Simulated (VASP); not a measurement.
Output of a VASP run:

OSZICAR:
```
       N       E                     dE             d eps       ncg     rms          rms(c)
DAV:   1     0.753760854004E+02    0.75376E+02   -0.64074E+03 20592   0.447E+02
DAV:   2    -0.189587518326E+02   -0.94335E+02   -0.88069E+02 25016   0.152E+02
DAV:   3    -0.219222406499E+02   -0.29635E+01   -0.29340E+01 25076   0.216E+01
DAV:   4    -0.219306452884E+02   -0.84046E-02   -0.84031E-02 24200   0.120E+00
DAV:   5    -0.219306533489E+02   -0.80606E-05   -0.80604E-05 24032   0.368E-02    0.307E+01
DAV:   6    -0.185303932692E+02    0.34003E+01   -0.10494E+00 25420   0.102E+01    0.355E+01
DAV:   7    -0.182606385884E+02    0.26975E+00   -0.13249E-01 24236   0.223E+00    0.230E+01
DAV:   8    -0.182453851201E+02    0.15253E-01   -0.12843E-01 29064   0.173E+00    0.266E+00
DAV:   9    -0.182292390440E+02    0.16146E-01   -0.32626E-03 24128   0.633E-01    0.592E-01
DAV:  10    -0.182294575611E+02   -0.21852E-03   -0.22942E-03 23872   0.236E-01    0.227E-01
DAV:  11    -0.182293415986E+02    0.11596E-03   -0.51878E-05 24860   0.586E-02    0.490E-02
DAV:  12    -0.182293510681E+02   -0.94695E-05   -0.13126E-05 23952   0.177E-02    0.397E-02
DAV:  13    -0.182293524480E+02   -0.13800E-05   -0.15340E-06 23420   0.623E-03    0.106E-02
DAV:  14    -0.182293524567E+02   -0.86241E-08   -0.10379E-07 23012   0.171E-03
   1 F= -.18229352E+02 E0= -.18229352E+02  d E =-.512118E-44
 imaginary and real dielectric function
```

File OUTCAR:
```
------------------------ aborting loop because EDIFF is reached ----------------------------------------
  FORCE on cell =-STRESS in cart. coord.  units (eV):
  Direction    XX          YY          ZZ          XY          YZ          ZX
  --------------------------------------------------------------------------------------
  Total       -0.0144703     -0.0144703     -0.0144703      0.0000000      0.0000000     -0.0000000
  in kB       -0.7858902     -0.7858902     -0.7858902      0.0000000      0.0000000     -0.0000000
  external PRESSURE =      -0.7858902 kB  Pullay stress =       0.0000000 kB
  volume of cell :       29.50
      direct lattice vectors                 reciprocal lattice vectors
     0.000000000  2.452442690  2.452442690    -0.203878363  0.203878363  0.203878363
     2.452442690  0.000000000  2.452442690     0.203878363 -0.203878363  0.203878363
     2.452442690  2.452442690  0.000000000     0.203878363  0.203878363 -0.203878363
 POSITION                                       TOTAL-FORCE (eV/Angst)
 -----------------------------------------------------------------------------------
      0.00000      0.00000      0.00000         0.000000      0.000000      0.000000
      2.45244      2.45244      2.45244        -0.000000     -0.000000     -0.000000
 -----------------------------------------------------------------------------------
    total drift:                                0.000000      0.000000      0.000000
  FREE ENERGIE OF THE ION-ELECTRON SYSTEM (eV)
  ---------------------------------------------------
  free  energy   TOTEN  =       -18.2293524567 eV

  energy  without entropy=      -18.2293524567  energy(sigma->0) =      -18.22935246

 plasma frequency squared (from intraband transitions) (eV^2)
  --------------------------------------------------------------------------------------
       0.000       0.000       0.000
       0.000       0.000       0.000
       0.000       0.000       0.000

 plasma frequency squared (from interband transitions, int dw w eps(2)(w)) (eV^2)
  --------------------------------------------------------------------------------------
     647.109       0.000      -0.000       0.000       0.000       0.000
      -0.000      -0.000     647.109       0.000      -0.000      -0.000
       0.000      -0.000      -0.000       0.000     647.109       0.000
```
(Selected blocks of OUTCAR.)

### POSCAR
```
YN
1
   -0.0000000000     2.4524426897     2.4524426897
    2.4524426897     0.0000000000     2.4524426897
    2.4524426897     2.4524426897    -0.0000000000
Y N
1 1
Direct
  0.0000000000   0.0000000000   0.0000000000
  0.5000000000   0.5000000000   0.5000000000
```

### Question
Write an INCAR and KPOINTS that could have produced this output.

### Answer
One answer among several that fit: the input of the run itself, PBE GGA, plane waves, VASP's PBE PAW potentials (set 64).

INCAR:
```
! general
SYSTEM   =  YN
PREC     =  Accurate
ENCUT    =  520
LREAL    =  .False.   ! projection in real space or not
LASPH    =  .True.   ! aspherical one-centre terms
NBANDS   =  36

! electronic loop
EDIFF    =  1E-7   ! SCF stop (eV)
NELM     =  100   ! most electronic steps
ALGO     =  Normal
LMAXMIX  =  4

! smearing
ISMEAR   =  0   ! Gaussian
SIGMA    =  0.01

! functional
GGA      =  PE   ! PBE

! output
LWAVE    =  .False.
LCHARG   =  .False.
NEDOS    =  1001

! other
LOPTICS  =  .True.
CSHIFT   =  0.1
```

**KPOINTS**
```
Automatic mesh
0
Gamma
21 21 21
0 0 0
```

POTCAR, in this order: Y_sv N (PBE.64 set). Program: vasp_std.

The dielectric response may not be converged in the k-mesh; for small gaps it tends to come out too large.

The compound is YN in the rock salt structure. It was relaxed first.
